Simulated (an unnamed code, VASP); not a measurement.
# Ti2CSO (Ti2COS MXene monolayer) in two plane-wave programs

One calculation is typed for both programs; each brings its own data sets. How far apart do they land? The cell is taken from a series of runs on this material, whose earlier steps may have relaxed, scaled, displaced or heated it; both programs get it as it stands.

Main program and level: unnamed code; plane waves, with VASP 6.6.1 beside it; PBE with D3(BJ).

**1. The starting structure**

The cell holds 5 atoms: 1 S, 2 Ti, 1 C and 1 O. Cell: a = 3.078 Å, b = 3.078 Å, c = 22.988 Å, α = 90.0°, β = 90.0°, γ = 120.0°. Vacuum lies along c.

**2. The unnamed code: single point, PBE with D3(BJ)**

The unnamed code runs on its default PAW (the set named soft_2) files.

A single point takes one fixed geometry, so differences don't come from the geometry; what else differs is listed under the comparison.

input.yaml

```yaml
crystal:
  lattice:
    - [3.0778828125, 0.0, 0.0]
    - [-1.5389414063, 2.6655247055, 0.0]
    - [0.0, 0.0, 22.9876245009]
  atoms:
    - { symbol: S, position: [0.3333333333, 0.6666666667, 0.3915150084] }
    - { symbol: Ti, position: [0.6666666667, 0.3333333333, 0.4611297205] }
    - { symbol: C, position: [0.0, 0.0, 0.5127241533] }
    - { symbol: Ti, position: [0.3333333333, 0.6666666667, 0.5700825504] }
    - { symbol: O, position: [0.6666666667, 0.3333333333, 0.6084849916] }
kpoints:
  mp_grid: { grid: [18, 18, 1] }
  band_path:
    path: [[0, 0, 0], [0.5, 0, 0], [0.33333333, 0.33333333, 0], [0, 0, 0]]
    npoints: 16
hamiltonian:
  xc: pbe
  dispersion: d3bj
scf:
  occupations: { method: fermi_dirac, width: 0.02585 }
  convergence: { dr2_threshold: 1.0e-10 }
efield:
  axis: 3
  dipole_correction: true
  ramp_position: 0.97
  ramp_width: 0.06
  amplitude: 0
output:
  dos: { projected: true, e_range: [-6, 5] }
  write_potential: true
  write_density: true
  volumetric_format: npy
  elf: true
```

The run is started by

```
> dft run input.yaml --threads 2 --pin off --max-ram 3072MiB --backend cpu --events-out ev --progress --plain --runs-dir out
```

Numbers of over 12 decimals in the logs are rounded to 6 here.

The program printed:

```text
Engine: dft, x86_64-unknown-linux-gnu
Pseudopotentials: kind: paw
Pseudopotential: S, paw, valence charge 6, recommended cutoff 420 eV (normal), S.paw
Pseudopotential: Ti, paw, valence charge 12, recommended cutoff 420 eV (normal), Ti.paw
Pseudopotential: C, paw, valence charge 4, recommended cutoff 420 eV (normal), C.paw
Pseudopotential: O, paw, valence charge 6, recommended cutoff 420 eV (normal), O.paw
Functional definition: PBE
  parameter kappa = 0.804
  parameter beta = 0.066725
  exchange = pbe_x(kappa = kappa, mu = beta*pi^2/3)
  correlation = pbe_c(beta = beta)
Crystal: 5 atoms, lattice volume = 188.594 Å³
Basis set: ecut = 420 eV, 3653 PW (Γ)
Bands: 25, of which v1, the nominal top of the filled ones, is band 20 counted from 1 (19 counted from 0)
Symmetry: 6 space group operations
Space group: P3m1 (ITA 156), of the structure as read, at distance tolerance 5.7e-5 Å
k-points: 37 of 324 (time reversal used)
Non-local potential: S, projectors of the file, l = 0: 2, l = 1: 2, l = 2: 2
Non-local potential: Ti, projectors of the file, l = 0: 3, l = 1: 2, l = 2: 3, l = 3: 1
Non-local potential: C, projectors of the file, l = 0: 2, l = 1: 2, l = 2: 1
Non-local potential: O, projectors of the file, l = 0: 2, l = 1: 2, l = 2: 1
PAW form: soft (Blöchl's): semilocal exchange-correlation on the pseudo side does not see the compensation charge
PAW one-centre angular grid: S, 110 points (default); XC on 64 Gauss nodes
PAW one-centre angular grid: Ti, 590 points (default); XC on 64 Gauss nodes
PAW one-centre angular grid: C, 110 points (default); XC on 64 Gauss nodes
PAW one-centre angular grid: O, 110 points (default); XC on 64 Gauss nodes
Initial density: superposition of atomic densities (neutral atoms: chi_scale 0, normalization atom), corrected by the library's trained network
Initial wavefunctions: pseudopotential atomic-orbital guess
Functional: x = pbe(κ = 0.804, μ = 0.219515), c = pbe(β = 0.066725)
SCF iter   1: F=—  HF=-6726.380856 eV  |F-HF|=—  |Δ(HF+E_count)|=         —  Δρ=4.32e-3  dr2=9.20e-2  ethr=1.77e-3  p=0.022 e·Å  D=2.09e-2 V/Å  ΔV_dip=-0.48 eV  dr2_dipole=4.01e-4  V_vac-E_F(+/−)=5.38/5.86 eV  ⟨swp⟩=7.3  Hψ=4800  notcnv=0
efield: sawtooth ramp at fractional position 0.9700 (set: `efield.ramp_position`, or a place that a band, a saddle search or an elastic batch's reference lends), width 0.0600; the density the first Hamiltonian is built on has a dipole p = 0.022 e·Å; the dipole correction subtracts the counter field D = 2.09e-2 V/Å, which shifts the + side's vacuum level by -0.48 eV against the − side's; the planar-averaged density in the ramp window peaks in size at 1.2e-5 e/Å³
preconditioner: auto → LDOS  [metal: Δε(μ)=0.109 eV  Ē_g=7.775 eV  σ=0.026 eV  W_gap=0.50  n_scr=14 (ndim 8)  ℏωp=13.2 eV  f_vac=0.649  D(μ)=1.11/eV (n_scr^D=6)  β→1.0]
SCF iter   2: F=—  HF=-6726.385081 eV  |F-HF|=—  |Δ(HF+E_count)|=   4.22e-3  Δρ=4.47e-3  dr2=1.15e-1  ethr=2.30e-4  p=0.013 e·Å  D=1.22e-2 V/Å  ΔV_dip=-0.28 eV  dr2_dipole=1.41e-6  V_vac-E_F(+/−)=5.67/5.95 eV  ⟨swp⟩=3.0  Hψ=1893  notcnv=0  defer=14
SCF iter   3: F=—  HF=-6726.370209 eV  |F-HF|=—  |Δ(HF+E_count)|=   1.49e-2  Δρ=9.48e-4  dr2=3.11e-3  ethr=2.30e-4  p=0.014 e·Å  D=1.32e-2 V/Å  ΔV_dip=-0.30 eV  dr2_dipole=1.08e-4  V_vac-E_F(+/−)=5.55/5.85 eV  ⟨swp⟩=2.3  Hψ=1463  notcnv=0  defer=14
SCF iter   4: F=—  HF=-6726.369862 eV  |F-HF|=—  |Δ(HF+E_count)|=   3.47e-4  Δρ=2.38e-4  dr2=1.03e-4  ethr=7.76e-6  p=0.016 e·Å  D=1.53e-2 V/Å  ΔV_dip=-0.35 eV  dr2_dipole=1.83e-6  V_vac-E_F(+/−)=5.55/5.90 eV  ⟨swp⟩=3.1  Hψ=1723  notcnv=0  defer=14
SCF iter   5: F=—  HF=-6726.369934 eV  |F-HF|=—  |Δ(HF+E_count)|=   7.25e-5  Δρ=5.86e-5  dr2=5.83e-6  ethr=2.57e-7  p=0.016 e·Å  D=1.49e-2 V/Å  ΔV_dip=-0.34 eV  dr2_dipole=5.64e-8  V_vac-E_F(+/−)=5.55/5.90 eV  ⟨swp⟩=2.4  Hψ=1482  notcnv=0  defer=14
SCF iter   6: F=—  HF=-6726.369938 eV  |F-HF|=—  |Δ(HF+E_count)|=   3.47e-6  Δρ=2.35e-5  dr2=1.90e-6  ethr=1.46e-8  p=0.016 e·Å  D=1.50e-2 V/Å  ΔV_dip=-0.35 eV  dr2_dipole=2.97e-7  V_vac-E_F(+/−)=5.55/5.90 eV  ⟨swp⟩=3.1  Hψ=1897  notcnv=0  defer=14
SCF iter   7: F=—  HF=-6726.369967 eV  |F-HF|=—  |Δ(HF+E_count)|=   2.95e-5  Δρ=5.90e-6  dr2=5.21e-8  ethr=4.75e-9  p=0.016 e·Å  D=1.50e-2 V/Å  ΔV_dip=-0.34 eV  dr2_dipole=1.06e-9  V_vac-E_F(+/−)=5.55/5.90 eV  ⟨swp⟩=2.0  Hψ=1244  notcnv=0  defer=14
SCF iter   8: F=—  HF=-6726.369967 eV  |F-HF|=—  |Δ(HF+E_count)|=   7.88e-8  Δρ=2.15e-6  dr2=1.15e-8  ethr=1.30e-10  p=0.016 e·Å  D=1.50e-2 V/Å  ΔV_dip=-0.34 eV  dr2_dipole=4.32e-10  V_vac-E_F(+/−)=5.55/5.90 eV  ⟨swp⟩=2.5  Hψ=1682  notcnv=0  defer=14
SCF iter   9: F=—  HF=-6726.369967 eV  |F-HF|=—  |Δ(HF+E_count)|=   4.41e-9  Δρ=8.62e-7  dr2=1.76e-9  ethr=2.86e-11  p=0.016 e·Å  D=1.50e-2 V/Å  ΔV_dip=-0.34 eV  dr2_dipole=1.53e-10  V_vac-E_F(+/−)=5.55/5.90 eV  ⟨swp⟩=2.3  Hψ=1344  notcnv=0  defer=14
SCF iter  10: F=-6726.369967 eV  HF=-6726.369967 eV  |F-HF|=1.29e-10  |Δ(HF+E_count)|=   1.11e-9  Δρ=2.56e-7  dr2=9.58e-11  ethr=1.00e-12  p=0.016 e·Å  D=1.50e-2 V/Å  ΔV_dip=-0.34 eV  dr2_dipole=8.96e-12  V_vac-E_F(+/−)=5.55/5.90 eV  ⟨swp⟩=4.7  Hψ=3209  notcnv=0
SCF 1 converged in 10 iterations: F = -6726.369967 eV  dr2 = 9.58e-11
  greatest PAW one-centre occupation: 0.999 electrons in one spin orbital (limit 2), on the Ti atom at site 3 (counted from 0), in its partial waves of l = 0
NSCF: frozen V_eff on 49 k-points
efield: sawtooth ramp at fractional position 0.9700 (kept from the solve that this one continues, or follows in the run), width 0.0600; the density the first Hamiltonian is built on has a dipole p = 0.016 e·Å; the dipole correction subtracts the counter field D = 1.50e-2 V/Å, which shifts the + side's vacuum level by -0.34 eV against the − side's; the planar-averaged density in the ramp window peaks in size at 1.4e-6 e/Å³
WARN: The output density's exchange-correlation potential varies sharply where the density is thin. Do not read a vacuum level from v_tot or v_xc, or from such a field of the output density. On a cell that repeats whose density bears no net charge and no dipole along the vacuum's axis use v_es (v_loc + v_h of the components); under efield.dipole_correction with no amplitude use v_es + v_field, which holds any externa [...]
SCF converged after 10 iterations
Free energy (F): -6726.369967 eV
Harris-Foulkes:  -6726.369967 eV  (|F-HF|=1.29e-10)
Internal energy: -6726.367685 eV  (E = F + TS)
E sigma→0 (E₀):  -6726.368826 eV
Entropy (-TS):   -0.002282 eV (-0.456 meV/atom)
Fermi energy:    -0.086815 eV
Dipole field:    D = 0.014981 V/Å  (p = 0.015613 e·Å, saw-weighted, corrected)
Work function:   Φ+ = 5.5542 eV   Φ− = 5.8986 eV
Levels:          The Fermi level and band energies are counted from a zero that moves with the ramp; work functions are not
--- Per-component energies (eV) ---
  E_band       = -779.272761
  E_kinetic    = 918.000834
  E_local      = -38940.255287  (includes V_loc(G=0)·N_el)
  E_nonlocal   = 113.309776
  E_hartree    = 19001.647865
  E_xc         = -417.211692
  E_vxc        = -489.509709  (∫ρ·V_xc dr)
  E_paw        = -2949.438428  (= ΣΔE_a)
  E_vpaw       = -383.971154  (= ΣTr[D̂ρ^β])
  E_aug_tail   = 0.002751  (compensation charges beyond the density's cutoff)
  E_efield     = 0.000117  (sawtooth field / dipole correction)
  E_vefield    = -0.146276  (∫n·V_field dr)
  E_ewald      = 15549.047089
  E_disp       = -1.470710  (pairwise vdW)
  E_smearing   = -0.002282  (= −TS)
  E_closure    = -0.000000  (closes the sum)
  Σ components = -6726.369967   (vs F -6726.369967, Δ=0.00e0)
--- Band table (eV; the first three rows and the last of 37) ---
  k-point 0: bands = [... 16 lower, -2.0332, -1.3958, 0.4895, 0.4895, 0.8165, 0.8165, 1.0622, 1.6296, ... 1 higher]
  k-point 1: bands = [... 16 lower, -2.0364, -1.2791, 0.1085, 0.2341, 0.7212, 1.0136, 1.3016, 1.6735, ... 1 higher]
  k-point 2: bands = [... 16 lower, -2.0529, -1.2184, -0.5571, -0.1040, 0.5566, 1.1563, 1.5158, 1.7916, ... 1 higher]
  k-point 36: bands = [... 16 lower, -3.7145, -2.9823, -2.7653, -2.4832, 1.1385, 1.3257, 2.2261, 2.4730, ... 1 higher]
```

The job ended after 14 s (2 threads of Intel Xeon 6975P-C (Granite Rapids), shared host; peak memory 0.57 GiB).

**3. VASP: single point, PBE with D3(BJ)**

The same cell, functional, mesh and smearing now go to VASP, with its own data sets.

Lines of VASP's logs that name or quote its potential files are left out.

INCAR

```
SYSTEM = Ti2CSO
PREC = Accurate
ENCUT = 520
EDIFF = 1E-06
NELM = 120
ISMEAR = -1
SIGMA = 0.02585
LREAL = .FALSE.
ALGO = Normal
GGA = PE
IVDW = 12
NBANDS = 26
LASPH = .TRUE.
LORBIT = 11
LWAVE = .FALSE.
LCHARG = .FALSE.
ISIF = 2
LDIPOL = .TRUE.
IDIPOL = 3
DIPOL = 0.5 0.5 0.509
LVHAR = .TRUE.
GGA_COMPAT = .FALSE.
NELMDL = -8
KPAR = 2
```

POSCAR

```
Ti2CSO
1.0
    3.0778828125      0.0000000000      0.0000000000
   -1.5389414063      2.6655247055      0.0000000000
    0.0000000000      0.0000000000     22.9876245009
S Ti C O
1 2 1 1
Direct
    0.3333333333      0.6666666667      0.3915150084
    0.6666666666      0.3333333334      0.4611297205
    0.3333333333      0.6666666667      0.5700825504
    1.0000000000      0.0000000000      0.5127241533
    0.6666666666      0.3333333334      0.6084849916
```

KPOINTS

```
Automatic mesh
0
Gamma
18 18 1
0 0 0
```

PAW data sets: S, Ti_sv, C and O (PBE family, release 64).

The run is started by

```
> mpirun -np 2 vasp_std
```

The program printed:

```text
[banner, memory and clock lines left out]
running    2 mpi-ranks, on    1 nodes
 distrk:  each k-point on    1 cores,    2 groups
 distr:  one band on    1 cores,    1 groups

 POSCAR found type information on POSCAR S TiC O
 POSCAR found :  4 types and       5 ions
 LDA part: xc-table for (Slater+PW92), standard interpolation
 POSCAR, INCAR and KPOINTS ok, starting setup
 FFT: planning ... GRIDC
 FFT: planning ... GRID_SOFT
 FFT: planning ... GRID
 WAVECAR not read
 entering main loop
       N       E                     dE             d eps       ncg     rms          rms(c)
DAV:   1     0.452369037109E+03    0.45237E+03   -0.20420E+04  2212   0.142E+03
DAV:   2     0.177250325501E+02   -0.43464E+03   -0.42608E+03  2258   0.415E+02
DAV:   3    -0.465132679626E+02   -0.64238E+02   -0.63361E+02  3070   0.150E+02
DAV:   4    -0.527492598114E+02   -0.62360E+01   -0.62238E+01  3118   0.408E+01
DAV:   5    -0.531919890367E+02   -0.44273E+00   -0.44269E+00  2872   0.890E+00
DAV:   6    -0.532053398204E+02   -0.13351E-01   -0.13351E-01  3024   0.189E+00
DAV:   7    -0.532058720572E+02   -0.53224E-03   -0.53224E-03  2872   0.272E-01
DAV:   8    -0.532058795064E+02   -0.74493E-05   -0.74495E-05  3040   0.446E-02    0.264E+01
DAV:   9    -0.432444194444E+02    0.99615E+01   -0.10284E+02  2576   0.784E+01    0.129E+01
DAV:  10    -0.424221286089E+02    0.82229E+00   -0.38943E+01  2666   0.411E+01    0.819E+00
DAV:  11    -0.417038405445E+02    0.71829E+00   -0.83320E+00  2918   0.226E+01    0.408E+00
DAV:  12    -0.417044689730E+02   -0.62843E-03   -0.39031E+00  3280   0.118E+01    0.275E+00
DAV:  13    -0.415944704620E+02    0.11000E+00   -0.11483E+00  2868   0.103E+01    0.169E+00
DAV:  14    -0.415774013651E+02    0.17069E-01   -0.29554E-01  2640   0.387E+00    0.889E-01
[...]
DAV:  23    -0.415679662051E+02   -0.61299E-04   -0.40395E-06  1836   0.954E-03    0.365E-03
DAV:  24    -0.415679885819E+02   -0.22377E-04   -0.90032E-07  1436   0.521E-03    0.266E-03
DAV:  25    -0.415680290095E+02   -0.40428E-04   -0.23235E-06  1632   0.622E-03    0.858E-04
DAV:  26    -0.415680371403E+02   -0.81308E-05   -0.35199E-07  1310   0.287E-03    0.840E-04
DAV:  27    -0.415680421813E+02   -0.50409E-05   -0.30613E-07  1318   0.207E-03    0.488E-04
DAV:  28    -0.415680437597E+02   -0.15785E-05   -0.74834E-08  1068   0.138E-03    0.308E-04
DAV:  29    -0.415680461826E+02   -0.24228E-05   -0.16162E-07  1254   0.131E-03    0.317E-04
DAV:  30    -0.415680467474E+02   -0.56481E-06   -0.30565E-08  1044   0.946E-04
   1 F= -.43038616E+02 E0= -.43037471E+02  d E =-.228854E-02
```

Parts of OUTCAR (step 3):

```text
ion  position               nearest neighbor table
   1  0.333  0.667  0.392-   2 2.39   2 2.39   2 2.39
   2  0.667  0.333  0.461-   4 2.14   4 2.14   4 2.14   1 2.39   1 2.39   1 2.39
   3  0.333  0.667  0.570-   5 1.98   5 1.98   5 1.98   4 2.21   4 2.21   4 2.21
   4  0.000  0.000  0.513-   2 2.14   2 2.14   2 2.14   3 2.21   3 2.21   3 2.21
   5  0.667  0.333  0.608-   3 1.98   3 1.98   3 1.98

  LATTYP: Found a hexagonal cell.
 ALAT       =     3.0778828125
 C/A-ratio  =     7.4686483863

 Subroutine GETGRP returns: Found  6 space group operations
 (whereof  6 operations were pure point group operations)

The static configuration has the point symmetry C_3v.

 Found     37 irreducible k-points:

   k-points           NKPTS =     37   k-points in BZ     NKDIM =     37   number of bands    NBANDS=     26

   dimension x,y,z NGX =    24 NGY =   24 NGZ =  180
   dimension x,y,z NGXF=    48 NGYF=   48 NGZF=  360

   ENCUT  =  520.0 eV  38.22 Ry    6.18 a.u.   5.72  5.72 42.74*2*pi/ulx,y,z

   NELECT =      40.0000    total number of electrons

 k-points in reciprocal lattice and weights: Automatic mesh
   0.00000000  0.00000000  0.00000000       0.003
   0.05555556 -0.00000000  0.00000000       0.019
   0.11111111 -0.00000000  0.00000000       0.019
   0.16666667  0.00000000  0.00000000       0.019
   0.22222222  0.00000000  0.00000000       0.019
   0.27777778 -0.00000000  0.00000000       0.019
   0.33333333 -0.00000000  0.00000000       0.019
   0.38888889 -0.00000000  0.00000000       0.019
   0.44444444  0.00000000  0.00000000       0.019
[...]
0.33333333  0.27777778  0.00000000       0.037
   0.33333333  0.33333333  0.00000000       0.006

 dipolmoment           0.000000      0.000000     -0.013635 electrons x Angstroem

 average (electrostatic) potential at core
       1 -92.4472       2 -82.2080       3 -83.3062       4 -55.4049       5 -77.3690

 E-fermi :  -1.3724

 k-point     1 :       0.0000    0.0000    0.0000
  band No.  band energies     occupation
    ...
     14      -6.3960      2.00000
     15      -5.2473      2.00000
     16      -3.3127      2.00000
     17      -3.3127      2.00000
     18      -2.6803      2.00000
     19      -0.8009      0.00000
     20      -0.8009      0.00000
     21      -0.4670      0.00000
     22      -0.4670      0.00000
     23      -0.2266      0.00000
    ...

 k-point     2 :       0.0556   -0.0000    0.0000
  band No.  band energies     occupation
    ...
     14      -6.3745      2.00000
     15      -5.1904      2.00000
     16      -3.5124      2.00000
     17      -3.3159      2.00000
     18      -2.5632      2.00000
     19      -1.1779      0.00108
     20      -1.0529      0.00001
     21      -0.5673      0.00000
     22      -0.2736      0.00000
     23       0.0131      0.00000
    ...

 k-point     3 :       0.1111   -0.0000    0.0000
  band No.  band energies     occupation
    ...
     16      -3.8518      2.00000
     17      -3.3325      2.00000
     18      -2.5008      2.00000
     19      -1.8440      2.00000
     20      -1.3893      1.31695
     21      -0.7321      0.00000
     22      -0.1335      0.00000
     23       0.2255      0.00000
     24       0.5016      0.00000
     25       0.6416      0.00000
    ...

 Edisp (eV)   -1.47057

  Total       0.06038     0.06038     0.02704    -0.00000     0.00000    -0.00000
  in kB       0.51296     0.51296     0.22968    -0.00000     0.00000    -0.00000
  external pressure =        0.42 kB  Pullay stress =        0.00 kB

  energy-cutoff  :      520.00
  volume of cell :      188.59
      direct lattice vectors                 reciprocal lattice vectors
     3.077882812  0.000000000  0.000000000     0.324898660  0.187580329  0.000000000
    -1.538941406  2.665524706  0.000000000     0.000000000  0.375160657  0.000000000
     0.000000000  0.000000000 22.987624501     0.000000000  0.000000000  0.043501668

 POSITION                                       TOTAL-FORCE (eV/Angst)
 -----------------------------------------------------------------------------------
     -0.00000      1.77702      9.00000        -0.000000     -0.000000     -0.001011
      1.53894      0.88851     10.60028        -0.000000      0.000000     -0.009060
     -0.00000      1.77702     13.10484         0.000000     -0.000000     -0.026428
      0.00000      0.00000     11.78631        -0.000000     -0.000000     -0.007582
      1.53894      0.88851     13.98762         0.000000     -0.000000      0.044081
 -----------------------------------------------------------------------------------
    total drift:                                0.000001     -0.000001     -0.000507

  FREE ENERGIE OF THE ION-ELECTRON SYSTEM (eV)
  ---------------------------------------------------
  free  energy   TOTEN  =       -43.0386155571 eV

  energy  without entropy=      -43.0363270186  energy(sigma->0) =      -43.03747129

 vacuum level on the upper side and lower side of the slab         4.206         4.507

 total charge
# of ion       s       p       d       tot
------------------------------------------
    1        1.372   2.348   0.000   3.720
    2        2.205   6.244   1.955  10.403
    3        2.198   6.247   1.827  10.273
    4        0.892   1.519   0.000   2.412
    5        1.576   3.444   0.000   5.020
--------------------------------------------------
tot          8.242  19.802   3.782  31.827

[... 3 further parts left out ...]
```

**4. Differences**

Known differences besides the potentials themselves: the cutoff is 420 eV in the unnamed code and 520 eV in VASP. Total energies have different zeros and are not compared.

Both answers:

```csv
quantity,unnamed code,VASP,difference
"work function, lower of the two faces (eV)",5.55,5.58,-0.02
"work function, higher of the two faces (eV)",5.90,5.88,+0.02
```

Where the cell holds vacuum, a pressure given here is an average over it and none of the material.

**5. Summary of results**

| Item | Value |
| --- | --- |
| difference in work function, lower of the two faces (single point, PBE with D3(BJ)) | -0.024 eV |

What this shows: The difference in work function, lower of the two faces is -0.024 eV (single point, PBE with D3(BJ)). Such differences can come from data sets, numerical settings and the points named under the comparisons, not from the functional's error against experiment.

[Lines on the potential files, build, host, timing and source positions are cut from VASP's logs without a mark.]

[Logs are printed without paths, hosts, clocks, repeated set-up lines and the standing remarks that a program may print on its own settings, such as how far it seeks lower states.]

[Hosts, paths, dates, database ids (printed as entryN), source tags and the programs' standing remarks are cut or masked in the printed files.]

[VASP runs that did not converge can be left out without a line of their own.]
